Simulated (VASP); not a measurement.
Method: LDA (Ceperley-Alder, Perdew-Zunger), VASP's LDA PAW potentials (set 64) (plane waves; VASP 6.6.1).

VASP ran on this input.

### KPOINTS
```
Automatic mesh
0
Gamma
9 9 9
0 0 0
```

POSCAR:
```
NaI
1
    0.0000000000     2.5945289933     2.5945289933
    2.5945289933    -0.0000000000     2.5945289933
    2.5945289933     2.5945289933    -0.0000000000
Na I
1 1
Direct
  0.0000000000   0.0000000000   1.0000000000
  0.5000000000   0.5000000000   0.5000000000
```

**INCAR**
```
SYSTEM = NaI
PREC = Accurate; ENCUT = 500; LREAL = .FALSE.
LASPH = .TRUE.
EDIFF = 1E-6; NELM = 100; ALGO = Normal
LMAXMIX = 4
ISMEAR = 0; SIGMA = 0.05
IBRION = 2; NSW = 40; ISIF = 3
EDIFFG = -0.02; PSTRESS = 450
LWAVE = .FALSE.; LCHARG = .FALSE.
```

POTCAR, in this order: Na_pv I (LDA.64 set). Program: vasp_std.

Output

File OUTCAR:
```
 ion  position               nearest neighbor table
   1  0.000  0.000  0.000-   2 2.59   2 2.59   2 2.59   2 2.59   2 2.59   2 2.59
   2  0.500  0.500  0.500-   1 2.59   1 2.59   1 2.59   1 2.59   1 2.59   1 2.59
  LATTYP: Found a face centered cubic cell.
 ALAT       =     5.1890579866
 Subroutine PRICEL returns:
 Original cell was already a primitive cell.
 Subroutine GETGRP returns: Found 48 space group operations
The static configuration has the point symmetry O_h .
The dynamic configuration has the point symmetry O_h .
 Subroutine INISYM returns: Found 48 space group operations
 Subroutine IBZKPT returns following result:
 Found     35 irreducible k-points:

 Following reciprocal coordinates:
            Coordinates               Weight
  0.000000  0.000000  0.000000      1.000000
  0.111111  0.000000  0.000000      8.000000
  0.222222  0.000000  0.000000      8.000000
  0.333333  0.000000  0.000000      8.000000
  0.444444  0.000000  0.000000      8.000000
  0.111111  0.111111  0.000000      6.000000
  0.222222  0.111111  0.000000     24.000000
  0.333333  0.111111  0.000000     24.000000
  0.444444  0.111111  0.000000     24.000000
 -0.444444  0.111111  0.000000     24.000000
 -0.333333  0.111111  0.000000     24.000000
 -0.222222  0.111111  0.000000     24.000000
 -0.111111  0.111111  0.000000     12.000000
  0.222222  0.222222  0.000000      6.000000
  0.333333  0.222222  0.000000     24.000000
  0.444444  0.222222  0.000000     24.000000
 -0.444444  0.222222  0.000000     24.000000
 -0.333333  0.222222  0.000000     24.000000
 -0.222222  0.222222  0.000000     12.000000
  0.333333  0.333333  0.000000      6.000000
  0.444444  0.333333  0.000000     24.000000
 -0.444444  0.333333  0.000000     24.000000
 -0.333333  0.333333  0.000000     12.000000
  0.444444  0.444444  0.000000      6.000000
...
```

### OSZICAR
```
       N       E                     dE             d eps       ncg     rms          rms(c)
DAV:   1     0.903973034106E+02    0.90397E+02   -0.72201E+03   773   0.130E+03
DAV:   2     0.140719031554E+01   -0.88990E+02   -0.83296E+02   821   0.293E+02
DAV:   3    -0.383961553808E+01   -0.52468E+01   -0.52016E+01   951   0.669E+01
DAV:   4    -0.395569682218E+01   -0.11608E+00   -0.11599E+00   953   0.995E+00
DAV:   5    -0.395862148885E+01   -0.29247E-02   -0.29246E-02   922   0.164E+00    0.409E+00
DAV:   6    -0.387076176543E+01    0.87860E-01   -0.73498E-02   881   0.245E+00    0.275E+00
DAV:   7    -0.384156625930E+01    0.29196E-01   -0.76644E-02   881   0.260E+00    0.737E-01
DAV:   8    -0.384066561057E+01    0.90065E-03   -0.43470E-03   871   0.624E-01    0.676E-02
DAV:   9    -0.384066515562E+01    0.45495E-06   -0.12347E-04  1037   0.184E-01    0.378E-02
DAV:  10    -0.384066607524E+01   -0.91963E-06   -0.63554E-06   941   0.391E-02
   1 F= 0.59702037E+01 E0= 0.59702037E+01  d E =0.597020E+01
```

File OUTCAR:
```
------------------------ aborting loop because EDIFF is reached ----------------------------------------
  FORCE on cell =-STRESS in cart. coord.  units (eV):
  Direction    XX          YY          ZZ          XY          YZ          ZX
  --------------------------------------------------------------------------------------
  Total        9.8224666      9.8224666      9.8224666      0.0000000      0.0000000      0.0000000
  in kB      450.5319162    450.5319162    450.5319162      0.0000000      0.0000000      0.0000000
  external PRESSURE =       0.5319162 kB  Pullay stress =     450.0000000 kB
  volume of cell :       34.93
      direct lattice vectors                 reciprocal lattice vectors
     0.000000000  2.594528993  2.594528993    -0.192713206  0.192713206  0.192713206
     2.594528993  0.000000000  2.594528993     0.192713206 -0.192713206  0.192713206
     2.594528993  2.594528993  0.000000000     0.192713206  0.192713206 -0.192713206
  FREE ENERGIE OF THE ION-ELECTRON SYSTEM (eV)
  ---------------------------------------------------
  free  energy   TOTEN  =        -3.8406660752 eV

  energy  without entropy=       -3.8406660752  energy(sigma->0) =       -3.84066608
  enthalpy is  TOTEN    =         5.9702037118 eV   P V=        9.8108697870

 reached required accuracy - stopping structural energy minimisation
```
(Selected blocks of OUTCAR.)

The compound is NaI, held by symmetry in the rock salt structure, which real NaI leaves for an orthorhombic one at lower pressure than this. It was relaxed first under an external pressure of 45 GPa.
